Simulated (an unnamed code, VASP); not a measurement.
# Mo (S3(112) boundary in bcc Mo) in two plane-wave programs, part 2 of 2

One calculation is typed for both programs; each brings its own data sets. How far apart do they land? Of the first pair: The structure shown is the start of the unnamed-code relaxation below; VASP solves that cell, so the two are compared at the walk's first step.

VASP 6.6.1 and the unnamed code.

So far: The starting structure; the unnamed code: relaxation, PBE.

## (3) VASP: single point, PBE, start cell, pair 1

Level of this step: PBE; plane waves and PAW (Mo_sv) (VASP).

The same cell, functional, mesh and smearing now go to VASP, with its own data sets.

Lines of VASP's logs that name or quote its potential files are left out.

The input, INCAR:

```
SYSTEM = Mo
PREC = Accurate
ENCUT = 400
EDIFF = 1E-06
NELM = 120
ISMEAR = -1
SIGMA = 0.1
LREAL = .FALSE.
ALGO = Normal
GGA = PE
NBANDS = 130
LASPH = .TRUE.
LORBIT = 11
LWAVE = .FALSE.
LCHARG = .FALSE.
ISIF = 2
GGA_COMPAT = .FALSE.
KPAR = 4
```

The input, POSCAR:

```
Mo
1.0
    2.7253819457      0.0000000000      0.0000000000
    0.0000000000      4.4505300808      0.0000000000
    0.0000000000      0.0000000000     28.9866031814
Mo
15
Direct
    0.0000000199      0.0000000000      0.1724934781
    0.3333334623      0.5000000000      0.2168159187
    0.6666665576      0.0000000000      0.2611383939
    0.0000000199      0.5000000000      0.3054608346
    0.3333334623      0.0000000000      0.3497832753
    0.6666665576      0.5000000000      0.3941057505
    0.0000000000      0.0000000000      0.4384281911
    0.6666665576      0.5000000000      0.4827506663
    0.3333334623      0.0000000000      0.5270731070
    0.0000000199      0.5000000000      0.5713955477
    0.6666665576      0.0000000000      0.6157180229
    0.3333334623      0.5000000000      0.6600404635
    0.0000000199      0.0000000000      0.7043629042
    0.6666665576      0.5000000000      0.7486853794
    0.3333334623      0.0000000000      0.7930078201
```

The input, KPOINTS:

```
Automatic mesh
0
Gamma
9 5 1
0 0 0
```

Potentials, in the order of the species: Mo_sv (PBE family, release 64).

Command:

```console
> mpirun -np 4 vasp_std
```

Numbers of over 12 decimals in the logs are rounded to 6 here.

What it wrote:

```text
[banner, memory and clock lines left out]
running    4 mpi-ranks, on    1 nodes
 distrk:  each k-point on    1 cores,    4 groups
 distr:  one band on    1 cores,    1 groups

 POSCAR found type information on POSCAR Mo
 POSCAR found :  1 types and      15 ions
 LDA part: xc-table for (Slater+PW92), standard interpolation
 POSCAR, INCAR and KPOINTS ok, starting setup
 FFT: planning ... GRIDC
 FFT: planning ... GRID_SOFT
 FFT: planning ... GRID
 WAVECAR not read
 entering main loop
       N       E                     dE             d eps       ncg     rms          rms(c)
DAV:   1     0.237568542239E+04    0.23757E+04   -0.11994E+05  4492   0.134E+03
DAV:   2    -0.709294391206E+02   -0.24466E+04   -0.23721E+04  4244   0.477E+02
DAV:   3    -0.167936769796E+03   -0.97007E+02   -0.93112E+02  5304   0.847E+01
DAV:   4    -0.171284978110E+03   -0.33482E+01   -0.32639E+01  5016   0.121E+01
DAV:   5    -0.171409279128E+03   -0.12430E+00   -0.12324E+00  5328   0.200E+00    0.538E+01
DAV:   6    -0.294184835625E+03   -0.12278E+03   -0.51767E+02  5998   0.709E+01    0.749E+01
DAV:   7    -0.196209032114E+03    0.97976E+02   -0.12872E+03  5662   0.470E+01    0.491E+01
DAV:   8    -0.484784886188E+03   -0.28858E+03   -0.21110E+03  6098   0.677E+01    0.112E+02
DAV:   9    -0.183521873747E+03    0.30126E+03   -0.67159E+02  5068   0.321E+01    0.404E+01
DAV:  10    -0.172568186887E+03    0.10954E+02   -0.44781E+02  5168   0.380E+01    0.251E+01
DAV:  11    -0.162664023215E+03    0.99042E+01   -0.12258E+02  5280   0.266E+01    0.181E+01
DAV:  12    -0.160271165962E+03    0.23929E+01   -0.27778E+01  5336   0.118E+01    0.148E+01
DAV:  13    -0.159824057146E+03    0.44711E+00   -0.50288E+00  5008   0.623E+00    0.135E+01
DAV:  14    -0.159571571928E+03    0.25249E+00   -0.92686E-01  4936   0.295E+00    0.121E+01
[...]
DAV:  29    -0.158901673116E+03   -0.13750E-03   -0.14586E-04  4928   0.469E-02    0.255E-02
DAV:  30    -0.158901721631E+03   -0.48515E-04   -0.24610E-05  5048   0.190E-02    0.246E-02
DAV:  31    -0.158901759212E+03   -0.37581E-04   -0.96424E-06  3912   0.122E-02    0.177E-02
DAV:  32    -0.158901777143E+03   -0.17932E-04   -0.49934E-06  3768   0.101E-02    0.128E-02
DAV:  33    -0.158901792198E+03   -0.15054E-04   -0.73049E-06  3432   0.989E-03    0.565E-03
DAV:  34    -0.158901798841E+03   -0.66439E-05   -0.22645E-06  2904   0.394E-03    0.459E-03
DAV:  35    -0.158901799942E+03   -0.11007E-05   -0.52070E-07  2680   0.205E-03    0.278E-03
DAV:  36    -0.158901800282E+03   -0.33990E-06   -0.16736E-07  2456   0.113E-03
   1 F= -.15890180E+03 E0= -.15870466E+03  d E =-.394288E+00
```

OUTCAR, selected parts (step 3):

```text
ion  position               nearest neighbor table
   1  0.000  0.000  0.172-   2 2.73   2 2.73   3 2.73   2 3.15   2 3.15   3 3.15
   2  0.333  0.500  0.217-   1 2.73   1 2.73   3 2.73   3 2.73   4 2.73   1 3.15   1 3.15   4 3.15
                             3 3.15   3 3.15
   3  0.667  0.000  0.261-   5 2.73   4 2.73   4 2.73   2 2.73   2 2.73   1 2.73   4 3.15   4 3.15
                             5 3.15   1 3.15   2 3.15   2 3.15
   4  0.000  0.500  0.305-   5 2.73   5 2.73   3 2.73   3 2.73   2 2.73   6 2.73   3 3.15   3 3.15
                             5 3.15   5 3.15   6 3.15   2 3.15
   5  0.333  0.000  0.350-   3 2.73   4 2.73   4 2.73   6 2.73   6 2.73   7 2.73   4 3.15   4 3.15
                             3 3.15   7 3.15   6 3.15   6 3.15
   6  0.667  0.500  0.394-   8 2.57   7 2.73   7 2.73   5 2.73   5 2.73   4 2.73   7 3.15   7 3.15
                             4 3.15   5 3.15   5 3.15
   7  0.000  0.000  0.438-   6 2.73   6 2.73   5 2.73   9 2.73   8 2.73   8 2.73   6 3.15   6 3.15
                             5 3.15   9 3.15   8 3.15   8 3.15
   8  0.667  0.500  0.483-   6 2.57  10 2.73   9 2.73   9 2.73   7 2.73   7 2.73  10 3.15   7 3.15
                             7 3.15   9 3.15   9 3.15
   9  0.333  0.000  0.527-   8 2.73   8 2.73  10 2.73  10 2.73  11 2.73   7 2.73  10 3.15  10 3.15
                             7 3.15   8 3.15   8 3.15  11 3.15
  10  0.000  0.500  0.571-   8 2.73   9 2.73   9 2.73  12 2.73  11 2.73  11 2.73   8 3.15   9 3.15
                             9 3.15  12 3.15  11 3.15  11 3.15
  11  0.667  0.000  0.616-  13 2.73  12 2.73  12 2.73   9 2.73  10 2.73  10 2.73  13 3.15  10 3.15
                            10 3.15  12 3.15  12 3.15   9 3.15
  12  0.333  0.500  0.660-  11 2.73  11 2.73  13 2.73  13 2.73  14 2.73  10 2.73  13 3.15  13 3.15
                            10 3.15  11 3.15  11 3.15  14 3.15
  13  0.000  0.000  0.704-  11 2.73  12 2.73  12 2.73  15 2.73  14 2.73  14 2.73  11 3.15  12 3.15
                            12 3.15  15 3.15  14 3.15  14 3.15
  14  0.667  0.500  0.749-  15 2.73  15 2.73  12 2.73  13 2.73  13 2.73  13 3.15  13 3.15  15 3.15
                            15 3.15  12 3.15
  15  0.333  0.000  0.793-  14 2.73  14 2.73  13 2.73  13 3.15  14 3.15  14 3.15

  LATTYP: Found a simple orthorhombic cell.
 ALAT       =     2.7253819457
 B/A-ratio  =     1.6329931619
 C/A-ratio  =    10.6357948203

 Subroutine GETGRP returns: Found  2 space group operations
 (whereof  2 operations were pure point group operations)

The static configuration has the point symmetry C_1h.

 Found     15 irreducible k-points:

   k-points           NKPTS =     15   k-points in BZ     NKDIM =     15   number of bands    NBANDS=    130

   dimension x,y,z NGX =    18 NGY =   30 NGZ =  192
   dimension x,y,z NGXF=    36 NGYF=   60 NGZF=  384

   ENCUT  =  400.0 eV  29.40 Ry    5.42 a.u.   4.44  7.26 47.27*2*pi/ulx,y,z

   NELECT =     210.0000    total number of electrons

 k-points in reciprocal lattice and weights: Automatic mesh
   0.00000000  0.00000000  0.00000000       0.022
   0.11111111  0.00000000  0.00000000       0.044
   0.22222222  0.00000000  0.00000000       0.044
   0.33333333  0.00000000  0.00000000       0.044
   0.44444444  0.00000000  0.00000000       0.044
   0.00000000  0.20000000  0.00000000       0.044
   0.11111111  0.20000000  0.00000000       0.089
   0.22222222  0.20000000  0.00000000       0.089
   0.33333333  0.20000000  0.00000000       0.089
[...]
0.33333333  0.40000000  0.00000000       0.089
   0.44444444  0.40000000  0.00000000       0.089

 average (electrostatic) potential at core
       1 -74.5644       2 -74.6605       3 -74.7889       4 -74.6728       5 -74.5931
       6 -74.4626       7 -74.5180       8 -74.4661       9 -74.6105      10 -74.6815
      11 -74.6876      12 -74.7110      13 -74.8070      14 -74.6831      15 -74.5768

 E-fermi :   7.0558

 k-point     1 :       0.0000    0.0000    0.0000
  band No.  band energies     occupation
    ...
    103       6.1303      1.99981
    104       6.2115      1.99957
    105       6.6895      1.95001
    106       6.8697      1.73086
    107       7.0107      1.22216
    108       7.4299      0.04636
    109       7.7367      0.00221
    110       7.8275      0.00089
    111       8.0281      0.00012
    112       8.0856      0.00007
    ...

 k-point     2 :       0.1111    0.0000    0.0000
  band No.  band energies     occupation
    ...
    105       6.3041      1.99891
    106       6.6539      1.96469
    107       6.8479      1.77779
    108       6.9211      1.58748
    109       6.9755      1.38154
    110       7.2295      0.29957
    111       7.3098      0.14632
    112       7.6246      0.00675
    113       7.9015      0.00043
    114       7.9457      0.00027
    ...

 k-point     3 :       0.2222    0.0000    0.0000
  band No.  band energies     occupation
    ...
    105       6.6345      1.97084
    106       6.6587      1.96302
    107       6.8925      1.67326
    108       7.0062      1.24330
    109       7.0189      1.18274
    110       7.1927      0.40562
    111       7.2207      0.32263
    112       7.4344      0.04438
    113       7.5412      0.01548
    114       7.7994      0.00118
    ...

  Total       -5.0332532     -3.5438272     -0.1664056      0.0000000      0.0000000     -0.0307713
  in kB      -22.9362770    -16.1490390     -0.7583018      0.0000000      0.0000000     -0.1402230
  external PRESSURE =     -13.2812059 kB  Pullay stress =       0.0000000 kB

  energy-cutoff  :      400.00
  volume of cell :      351.59
      direct lattice vectors                 reciprocal lattice vectors
     2.725381946  0.000000000  0.000000000     0.366921048  0.000000000  0.000000000
     0.000000000  4.450530081  0.000000000     0.000000000  0.224692336  0.000000000
     0.000000000  0.000000000 28.986603181     0.000000000  0.000000000  0.034498696

 POSITION                                       TOTAL-FORCE (eV/Angst)
 -----------------------------------------------------------------------------------
      0.00000      0.00000      5.00000        -0.086129      0.000000      1.446118
      0.90846      2.22527      6.28476        -0.147841      0.000000     -0.869585
      1.81692      0.00000      7.56951         0.317993      0.000000     -0.666468
      0.00000      2.22527      8.85427        -0.108647      0.000000     -0.219259
      0.90846      0.00000     10.13903         0.032237      0.000000     -0.055342
      1.81692      2.22527     11.42379        -0.103145      0.000000     -1.090175
      0.00000      0.00000     12.70854         0.233664      0.000000     -0.074894
      1.81692      2.22527     13.99330        -0.123681      0.000000      1.131944
      0.90846      0.00000     15.27806         0.071281      0.000000      0.223293
      0.00000      2.22527     16.56282        -0.154452      0.000000     -0.039037
      1.81692      0.00000     17.84757         0.002081      0.000000     -0.224184
      0.90846      2.22527     19.13233         0.014973      0.000000      0.236900
      0.00000      0.00000     20.41709         0.304666      0.000000      0.759767
      1.81692      2.22527     21.70185        -0.183810      0.000000      0.951418
      0.90846      0.00000     22.98660        -0.069189      0.000000     -1.510497
 -----------------------------------------------------------------------------------
    total drift:                                0.000096      0.000000     -0.004689

  FREE ENERGIE OF THE ION-ELECTRON SYSTEM (eV)
  ---------------------------------------------------
  free  energy   TOTEN  =      -158.9018002821 eV

  energy  without entropy=     -158.5075122921  energy(sigma->0) =     -158.70465629

 total charge
# of ion       s       p       d       tot
------------------------------------------
    1        2.363   6.079   3.923  12.364
    2        2.377   6.175   3.881  12.432
    3        2.382   6.201   3.906  12.489
    4        2.380   6.210   3.913  12.503
    5        2.382   6.204   3.927  12.513
    6        2.392   6.198   3.978  12.569
    7        2.384   6.211   3.919  12.515
    8        2.393   6.199   3.978  12.570
    9        2.383   6.205   3.920  12.509
   10        2.383   6.208   3.911  12.503
   11        2.383   6.208   3.915  12.507
   12        2.380   6.210   3.916  12.506
   13        2.382   6.201   3.907  12.490
   14        2.376   6.175   3.881  12.432
   15        2.363   6.080   3.921  12.364
--------------------------------------------------
tot         35.704  92.763  58.798 187.266

[... 3 further parts left out ...]
```

## (4) Differences

Known differences besides the potentials themselves: the cutoff is 420 eV in the unnamed code and 400 eV in VASP. Total energies have different zeros and are not compared.

Forces on 7 of the 15 atoms, those with the largest forces and the largest differences (eV/Å; atoms numbered as in POSCAR):

| atom | unnamed code x, y, z | VASP x, y, z |
| --- | --- | --- |
| Mo1 | -0.084, 0.000, 1.472 | -0.086, 0.000, 1.446 |
| Mo2 | -0.149, 0.000, -0.854 | -0.148, 0.000, -0.870 |
| Mo6 | -0.100, 0.000, -1.079 | -0.103, 0.000, -1.090 |
| Mo8 | -0.120, 0.000, 1.121 | -0.124, 0.000, 1.132 |
| Mo13 | 0.304, 0.000, 0.755 | 0.305, 0.000, 0.760 |
| Mo14 | -0.185, 0.000, 0.935 | -0.184, 0.000, 0.951 |
| Mo15 | -0.067, 0.000, -1.537 | -0.069, 0.000, -1.510 |

The forces differ by 7.0 meV/Å r.m.s., which is 1.5 % of the r.m.s. force of 0.474 eV/Å (both taken over all components).

## (5) the unnamed code: relaxation, PBE

This run makes the geometry at which the two programs are then compared.

The structure compared here is the end of the unnamed-code relaxation.

This is the run of step 2 again, met here at its other cell.

## (6) VASP: single point, PBE, relaxed atoms in a fixed cell, pair 2

The same cell, functional, mesh and smearing now go to VASP, with its own data sets.

INCAR is that of step 3.

The input, POSCAR:

```
Mo
1.0
    2.7253819457      0.0000000000      0.0000000000
    0.0000000000      4.4505300808      0.0000000000
    0.0000000000      0.0000000000     28.9866031814
Mo
15
Direct
    0.9999999999      0.0000000000      0.1724934781
    0.3333333333      0.5000000000      0.2168159315
    0.6666666666      0.0000000000      0.2611383850
    0.9931618160      0.5000000000      0.3051046797
    0.3314131251      0.0000000000      0.3507993875
    0.6560985253      0.5000000000      0.3938382608
    0.0024216346      0.0000000000      0.4410304268
    0.6549175333      0.5000000000      0.4888188078
    0.3318999365      0.0000000000      0.5318770045
    0.9860315306      0.5000000000      0.5769049099
    0.6619446766      0.0000000000      0.6205751925
    0.3320959964      0.5000000000      0.6667465264
    0.0068846910      0.0000000000      0.7112570176
    0.6481587223      0.5000000000      0.7563000317
    0.3120821010      0.0000000000      0.7937762352
```

KPOINTS is that of step 3.

Command:

```console
> mpirun -np 4 vasp_std
```

What it wrote:

```text
[... set-up lines as in an earlier step ...]
 entering main loop
       N       E                     dE             d eps       ncg     rms          rms(c)
DAV:   1     0.237593573657E+04    0.23759E+04   -0.11985E+05  4484   0.134E+03
DAV:   2    -0.718059554160E+02   -0.24477E+04   -0.23722E+04  4268   0.477E+02
DAV:   3    -0.167732111542E+03   -0.95926E+02   -0.91982E+02  5296   0.844E+01
DAV:   4    -0.171085450102E+03   -0.33533E+01   -0.32748E+01  5072   0.122E+01
[...]
DAV:  33    -0.159208339245E+03   -0.95057E-05   -0.13190E-06  2944   0.302E-03    0.168E-03
DAV:  34    -0.159208344061E+03   -0.48163E-05   -0.79871E-07  2864   0.210E-03    0.254E-03
DAV:  35    -0.159208344718E+03   -0.65652E-06   -0.12576E-07  2552   0.127E-03
   1 F= -.15920834E+03 E0= -.15902231E+03  d E =-.372071E+00
```

From OUTCAR (step 6):

```text
  Total       -5.2854856     -4.5372734     -3.5739341      0.0000000      0.0000000      0.3382376
  in kB      -24.0856869    -20.6761221    -16.2862343      0.0000000      0.0000000      1.5413315
  external PRESSURE =     -20.3493478 kB  Pullay stress =       0.0000000 kB

 POSITION                                       TOTAL-FORCE (eV/Angst)
 -----------------------------------------------------------------------------------
      2.72538      0.00000      5.00000        -0.059750      0.000000      1.454788
      0.90846      2.22527      6.28476        -0.207735      0.000000     -0.929890
      1.81692      0.00000      7.56951         0.285873      0.000000     -0.560495
      2.70675      2.22527      8.84395        -0.003413      0.000000      0.004327
      0.90323      0.00000     10.16848         0.003992      0.000000      0.010305
      1.78812      2.22527     11.41603        -0.007846      0.000000     -0.018905
      0.00660      0.00000     12.78397         0.007903      0.000000     -0.012520
      1.78490      2.22527     14.16920        -0.007799      0.000000      0.015864
      0.90455      0.00000     15.41731        -0.002012      0.000000     -0.006442
      2.68731      2.22527     16.72251        -0.014812      0.000000      0.018518
      1.80405      0.00000     17.98837         0.005597      0.000000      0.015775
      0.90509      2.22527     19.32672        -0.009906      0.000000     -0.005660
      0.01876      0.00000     20.61692        -0.000929      0.000000     -0.034189
      1.76648      2.22527     21.92257         0.008888      0.000000      0.003664
      0.85054      0.00000     23.00888         0.001950      0.000000      0.044860
 -----------------------------------------------------------------------------------
    total drift:                                0.000350      0.000000     -0.003190

  FREE ENERGIE OF THE ION-ELECTRON SYSTEM (eV)
  ---------------------------------------------------
  free  energy   TOTEN  =      -159.2083447177 eV

  energy  without entropy=     -158.8362737757  energy(sigma->0) =     -159.02230925

[... 2 parts as in an earlier step ...]

[... 1 further part left out ...]
[key lines of the parts left out:]
E-fermi :   7.0513
```

## (7) Differences

Forces on 7 of the 15 atoms, those with the largest forces and the largest differences (eV/Å; atoms numbered as in POSCAR):

| atom | unnamed code x, y, z | VASP x, y, z |
| --- | --- | --- |
| Mo1 | -0.058, 0.000, 1.481 | -0.060, 0.000, 1.455 |
| Mo2 | -0.209, 0.000, -0.913 | -0.208, 0.000, -0.930 |
| Mo3 | 0.286, 0.000, -0.557 | 0.286, 0.000, -0.560 |
| Mo6 | -0.007, 0.000, -0.024 | -0.008, 0.000, -0.019 |
| Mo10 | -0.016, 0.000, 0.018 | -0.015, 0.000, 0.019 |
| Mo13 | 0.005, 0.000, -0.023 | -0.001, 0.000, -0.034 |
| Mo15 | 0.004, 0.000, 0.000 | 0.002, 0.000, 0.045 |

The forces differ by 8.7 meV/Å r.m.s., which is 3.2 % of the r.m.s. force of 0.276 eV/Å (both taken over all components).

## (8) Summary of results

```json
{
 "r.m.s. force difference (single point, PBE, start cell, pair 1)": "1.5 % of the r.m.s. force",
 "r.m.s. force difference (single point, PBE, relaxed atoms in a fixed cell, pair 2)": "3.2 % of the r.m.s. force"
}
```

What this shows: The r.m.s. force difference is 3.2 % of the r.m.s. force (single point, PBE, relaxed atoms in a fixed cell, pair 2), beyond the 3 % picked in this series as the mark of a large difference. Such differences can come from data sets, numerical settings and the points named under the comparisons, not from the functional's error against experiment.

[Lines on the potential files, build, host, timing and source positions are cut from VASP's logs without a mark.]

[Logs are printed without paths, hosts, clocks, repeated set-up lines and the standing remarks that a program may print on its own settings, such as how far it seeks lower states.]

[Hosts, paths, dates, database ids (printed as entryN), source tags and the programs' standing remarks are cut or masked in the printed files.]

[VASP runs that did not converge can be left out without a line of their own.]
